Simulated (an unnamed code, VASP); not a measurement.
**In2PN: VASP beside the unnamed code**

Contents of POSCAR:

```
In2PN
1.0
    3.8621736918      0.0000000000      0.0000000000
    0.0000000000      3.8621736918      0.0000000000
    0.0000000000      0.0000000000      5.4270904366
N In P
1 2 1
Direct
    0.0000000000      0.0000000000      0.0000000000
    0.0000000000      0.5000000000      0.7917517669
    0.5000000000      0.0000000000      0.2082482331
    0.5000000000      0.5000000000      0.5000000000
```

INCAR.step1

```
SYSTEM = In2PN
ALGO     = Normal         ! electronic algorithm
EDIFF    = 1E-5           ! SCF threshold, eV
ENCUT    = 520            ! plane-wave cutoff, eV
GGA      = PE             ! functional
ISIF     = 2              ! what is computed and relaxed
ISMEAR   = -1             ! smearing method
LASPH    = .True.         ! aspherical terms in the spheres
LCHARG   = .False.        ! write CHGCAR
LREAL    = .False.        ! projectors in reciprocal space
LWAVE    = .True.         ! write WAVECAR
NBANDS   = 26             ! bands
NELM     = 100            ! most SCF steps
PREC     = Accurate       ! precision mode
SIGMA    = 0.02           ! smearing width, eV
```

Contents of INCAR.step2:

```
SYSTEM = In2PN
ALGO     = Normal         ! electronic algorithm
EDIFF    = 1E-6           ! SCF threshold, eV
ENCUT    = 520            ! plane-wave cutoff, eV
GGA      = PE             ! functional
HFSCREEN = 0.2079         ! screening, 1/A
ISIF     = 2              ! what is computed and relaxed
ISMEAR   = -1             ! smearing method
ISTART   = 1            
LASPH    = .True.         ! aspherical terms in the spheres
LCHARG   = .False.        ! write CHGCAR
LHFCALC  = .True.         ! exact exchange
LREAL    = .False.        ! projectors in reciprocal space
LWAVE    = .False.        ! write WAVECAR
NBANDS   = 26             ! bands
NELM     = 100            ! most SCF steps
PREC     = Accurate       ! precision mode
PRECFOCK = Normal       
SIGMA    = 0.02           ! smearing width, eV
```

File KPOINTS:

```
k-points
0
Gamma
  4 4 2
  0 0 0
```

Input for the unnamed code:

```yaml
crystal:
  lattice:
    - [3.8621736918, 0.0, 0.0]
    - [0.0, 3.8621736918, 0.0]
    - [0.0, 0.0, 5.4270904366]
  atoms:
    - { symbol: "N", position: [0.0, 0.0, 0.0] }
    - { symbol: In, position: [0.0, 0.5, 0.7917517669] }
    - { symbol: P, position: [0.5, 0.5, 0.5] }
    - { symbol: In, position: [0.5, 0.0, 0.2082482331] }
kpoints:
  mp_grid: { grid: [4, 4, 2] }
hamiltonian:
  xc: hse06
scf:
  occupations: { method: fermi_dirac, width: 0.02 }
  n_extra_bands: 5
output:
  forces: true
  stress: true
  eigenvalues: true
```

The cell was built by a generator and needn't be a form met in nature.

Alike in both runs: task single point; functional HSE06; k mesh 4 × 4 × 2; occupations fermi-dirac, width 0.02 eV; no spin polarisation.

|  | VASP | unnamed code |
| --- | --- | --- |
| version | VASP 6.6.1 | unnamed code |
| potentials or method | VASP PAW PBE potentials, release 64 (N, In_d, P) | plane waves, PAW |
| plane-wave cutoff (eV) | 520 | 420 |
| valence electrons in the cell | 36 | 36 |

|  | VASP | unnamed code | unnamed code less VASP |
| --- | --- | --- | --- |
| pressure (GPa) | -0.4 | -0.4 | +0.04 |
| largest component of the traceless stress (GPa) | 0.14 | 0.24 | +0.100 |
| rms of the force components (eV/Å) | 0.029 | 0.045 | +0.0161 |

The unnamed code warned: «filled_band_counts_differ_across_k_points».

Caveats: the k mesh is coarse (spacing up to 0.58 Å⁻¹), so the values aren't converged, least of all with exact exchange; the PAW data sets were made with another functional, which shifts forces and pressure a little (VASP).

Cost of the runs:

|  | VASP | unnamed code |
| --- | --- | --- |
| wall time | not given | 25 s |
| run on | 1 core | 4 threads |
| processor | AMD EPYC 9R14 (Zen 4) | Arm Neoverse N1 |
| launch command | `mpirun -np 1 vasp_std > vasp.out` | `dft run input.yaml --threads 4 --pin off --max-ram 3686MiB --backend cpu --events-out ev --progress --plain --runs-dir out` |

Each run was timed once on a host shared with other jobs, which can slow it. A run may also have computed things that aren't shown. The unnamed code was a development build.
